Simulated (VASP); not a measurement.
Calculation: PBE GGA, VASP's PBE PAW potentials (set 64) (plane waves; VASP).

VASP ran on this input.

**POSCAR**
```
HfB2
1.0
  1.5695010000  -2.7858320000   0.0000000000
  1.5695010000   2.7858320000   0.0000000000
  0.0000000000   0.0000000000   3.4233860000
Hf B
1 2
Cart
  0.0000000000   0.0000000000   0.0000000000
  1.5695010000   0.9286125239   1.7116930000
  1.5899484590  -0.9286125239   1.7116930000
```

### INCAR
```
SYSTEM = HfB2
PREC = Accurate; ENCUT = 520; LREAL = .FALSE.
LASPH = .TRUE.
EDIFF = 1E-6; NELM = 100; ALGO = Normal
LMAXMIX = 6
ISMEAR = 1; SIGMA = 0.1
GGA = PE
ISIF = 2
LWAVE = .FALSE.; LCHARG = .FALSE.
```

**KPOINTS**
```
Automatic mesh
0
Gamma
10 10 8
0 0 0
```

POTCAR, in this order: Hf_pv B (PBE.64 set). Program: vasp_std.

Output

File OUTCAR:
```
 ion  position               nearest neighbor table
   1  0.000  0.000  0.000-   3 2.49   3 2.49   2 2.50   2 2.50   2 2.50   2 2.50   3 2.51   3 2.51
                             2 2.53   2 2.53   3 2.53   3 2.53
   2  0.333  0.667  0.500-   3 1.81   3 1.84   3 1.86   1 2.50   1 2.50   1 2.50   1 2.50   1 2.53
                             1 2.53
   3  0.673  0.340  0.500-   2 1.81   2 1.84   2 1.86   1 2.49   1 2.49   1 2.51   1 2.51   1 2.53
                             1 2.53
  LATTYP: Found a base centered orthorhombic cell.
 ALAT       =     3.1390020000
 B/A-ratio  =     1.7749794361
 C/A-ratio  =     1.0905969477
 Subroutine PRICEL returns:
 Original cell was already a primitive cell.
 Subroutine GETGRP returns: Found  2 space group operations
The static configuration has the point symmetry C_1h.
The dynamic configuration has the point symmetry C_1h.
 Subroutine INISYM returns: Found  2 space group operations
 Subroutine IBZKPT returns following result:
 Found    260 irreducible k-points:

 Following reciprocal coordinates:
            Coordinates               Weight
  0.000000  0.000000  0.000000      1.000000
  0.100000  0.000000  0.000000      2.000000
  0.000000  0.100000  0.000000      2.000000
...
```

File OSZICAR:
```
       N       E                     dE             d eps       ncg     rms          rms(c)
DAV:   1     0.281124992992E+02    0.28112E+02   -0.84114E+03  6240   0.126E+03
DAV:   2    -0.268993490628E+02   -0.55012E+02   -0.51784E+02  7684   0.239E+02
DAV:   3    -0.286058797025E+02   -0.17065E+01   -0.16779E+01  8196   0.322E+01
DAV:   4    -0.286198447462E+02   -0.13965E-01   -0.13945E-01  7548   0.313E+00
DAV:   5    -0.286199962066E+02   -0.15146E-03   -0.15139E-03  8188   0.260E-01    0.530E+01
DAV:   6    -0.264755594285E+02    0.21444E+01   -0.50762E+00  7532   0.146E+01    0.384E+01
DAV:   7    -0.264293899036E+02    0.46170E-01   -0.16391E+00  7892   0.884E+00    0.111E+01
DAV:   8    -0.263630498186E+02    0.66340E-01   -0.47435E-01  7364   0.478E+00    0.172E+00
DAV:   9    -0.263591001599E+02    0.39497E-02   -0.29342E-02  7384   0.134E+00    0.220E-01
DAV:  10    -0.263590910850E+02    0.90749E-05   -0.73463E-04  7696   0.233E-01    0.352E-01
DAV:  11    -0.263590906317E+02    0.45334E-06   -0.87783E-05  7664   0.745E-02    0.149E-01
DAV:  12    -0.263590871615E+02    0.34702E-05   -0.83102E-06  7648   0.256E-02    0.285E-02
DAV:  13    -0.263590873834E+02   -0.22189E-06   -0.30821E-07  4464   0.573E-03
   1 F= -.26359087E+02 E0= -.26359078E+02  d E =-.281835E-04
```

### OUTCAR
```
------------------------ aborting loop because EDIFF is reached ----------------------------------------
  FORCE on cell =-STRESS in cart. coord.  units (eV):
  Direction    XX          YY          ZZ          XY          YZ          ZX
  --------------------------------------------------------------------------------------
  Total        0.2706000     -2.0700592      1.1457103      0.0137337      0.0000000      0.0000000
  in kB       14.4822488   -110.7875536     61.3172961      0.7350123      0.0000000      0.0000000
  external PRESSURE =     -11.6626695 kB  Pullay stress =       0.0000000 kB
  volume of cell :       29.94
      direct lattice vectors                 reciprocal lattice vectors
     1.569501000 -2.785832000  0.000000000     0.318572591 -0.179479595  0.000000000
     1.569501000  2.785832000  0.000000000     0.318572591  0.179479595  0.000000000
     0.000000000  0.000000000  3.423386000     0.000000000  0.000000000  0.292108456
 POSITION                                       TOTAL-FORCE (eV/Angst)
 -----------------------------------------------------------------------------------
      0.00000      0.00000      0.00000         0.148858      0.001982      0.000000
      1.56950      0.92861      1.71169         0.160470      0.049090      0.000000
      1.58995     -0.92861      1.71169        -0.309329     -0.051072      0.000000
 -----------------------------------------------------------------------------------
    total drift:                                0.000002      0.000001      0.000000
  FREE ENERGIE OF THE ION-ELECTRON SYSTEM (eV)
  ---------------------------------------------------
  free  energy   TOTEN  =       -26.3590873834 eV

  energy  without entropy=      -26.3590591999  energy(sigma->0) =      -26.35907799
```
(Selected blocks of OUTCAR.)

The compound is HfB2 in the AlB2 type structure. The cell was not relaxed at this level, atoms are displaced from their ideal sites.
